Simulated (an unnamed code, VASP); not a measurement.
**One calculation of CoAsPtS2, two programs**

Contents of POSCAR:

```
CoAsPtS2
1.0
    3.7815366600      0.0000000000      0.0000000000
    1.8907678200     -7.9919692700      0.0000000000
    0.0000000000      0.0000000000     -5.8917872100
Pt Co As S
2 2 2 4
Direct
    0.2330000000      0.6400000000      0.7500000000
    0.8730000000      0.3600000000      0.2500000000
    0.5060000000      0.0920000000      0.7510000000
    0.5980000000      0.9080000000      0.2510000000
    0.2820000000      0.5400000000      0.1330000000
    0.8220000000      0.4600000000      0.6330000000
    0.4660000000      0.1680000000      0.3500000000
    0.6340000000      0.8320000000      0.8500000000
    0.1660000000      0.7680000000      0.3500000000
    0.9340000000      0.2320000000      0.8500000000
```

File INCAR.step1:

```
SYSTEM = CoAsPtS2
PREC = Accurate ; ENCUT = 520
ISMEAR = -1 ; SIGMA = 0.1
LREAL = .FALSE. ; LASPH = .TRUE.
NELM = 100 ; NBANDS = 47
GGA = PE ; ALGO = Normal
EDIFF = 1E-4 ; LWAVE = .TRUE.
LCHARG = .FALSE.
```

The input INCAR.step2:

```
SYSTEM = CoAsPtS2
PREC = Accurate ; ENCUT = 520
EDIFF = 1E-6 ; ISMEAR = -1
SIGMA = 0.1 ; LREAL = .FALSE.
LASPH = .TRUE. ; NELM = 100
ALGO = Normal ; ISIF = 2
LWAVE = .FALSE. ; LCHARG = .FALSE.
METAGGA = R2SCAN ; LMIXTAU = .TRUE.
NBANDS = 47 ; ISTART = 1
```

KPOINTS

```
regular mesh
0
G
  5 5 3
  0 0 0
```

Input for the unnamed code:

```yaml
crystal:
  lattice:
    - [3.78153666, 0.0, 0.0]
    - [1.89076782, -7.99196927, 0.0]
    - [0.0, 0.0, -5.89178721]
  atoms:
    - { symbol: Pt, position: [0.233, 0.64, 0.75] }
    - { symbol: Pt, position: [0.873, 0.36, 0.25] }
    - { symbol: Co, position: [0.506, 0.092, 0.751] }
    - { symbol: Co, position: [0.598, 0.908, 0.251] }
    - { symbol: As, position: [0.282, 0.54, 0.133] }
    - { symbol: As, position: [0.822, 0.46, 0.633] }
    - { symbol: S, position: [0.466, 0.168, 0.35] }
    - { symbol: S, position: [0.634, 0.832, 0.85] }
    - { symbol: S, position: [0.166, 0.768, 0.35] }
    - { symbol: S, position: [0.934, 0.232, 0.85] }
  symmetry: { tolerance: 0.0003 }
kpoints:
  mp_grid: { grid: [5, 5, 3], shift: [0, 0, 0] }
magnetization:
  spin_polarized: false
scf:
  occupations: { method: fermi_dirac }
  initial_density: { chi_scale: 0.3 }
hamiltonian:
  pseudopotentials: { kind: paw }
  xc: r2scan
basis:
  ecutwfc: 500
  ecutrho_ratio: 8
output:
  forces: true
  stress: true
  eigenvalues: true
```

The cell was built by a generator and needn't be a form met in nature.

Alike in both runs: task single point; functional r2SCAN; k mesh 5 × 5 × 3; no spin polarisation.

|  | VASP | unnamed code |
| --- | --- | --- |
| version | VASP 6.6.1 | unnamed code |
| potentials or method | VASP PAW PBE potentials, release 64 (Pt, Co, As, S) | PAW plane waves |
| plane-wave cutoff (eV) | 520 | 500 |
| occupations | fermi-dirac, width 0.1 eV | fermi-dirac |
| valence electrons in the cell | 72 | 124 |

```tsv
	VASP	unnamed code	unnamed code less VASP
gap on the k mesh at the Fermi level (eV)	none	none	-
pressure (GPa)	-5.1	-5.0	+0.05
largest component of the traceless stress (GPa)	2.68	2.69	+0.007
rms of the force components (eV/Å)	0.673	0.676	+0.0023
```

Atom by atom the forces differ by 0.009 eV/Å (rms over components). A gap of «none» marks a metal or a gap that the smearing closes. The two sets of potentials don't hold the same shells in valence. The unnamed code warned: «structure_snapped_to_symmetry».

Caveats: the PAW data sets were made with another functional, which shifts forces and pressure a little (VASP); the run has no spin polarisation. The runs have no spin-orbit coupling, so splittings on Pt are missing. Spin polarisation is off, so any magnetic state and its effect on volume and gap are missing.

Cost of the runs:

- unnamed code: 77 s of wall time on 1 thread of an Intel Xeon Platinum 8559C (Emerald Rapids), started by `dft run input.yaml --threads 1 --pin off --max-ram 2560MiB --backend cpu --events-out ev --progress --plain --runs-dir out`.

Each run was timed once on a host shared with other jobs, which can slow it. A time includes anything else that the run computed. The unnamed code was a development build.
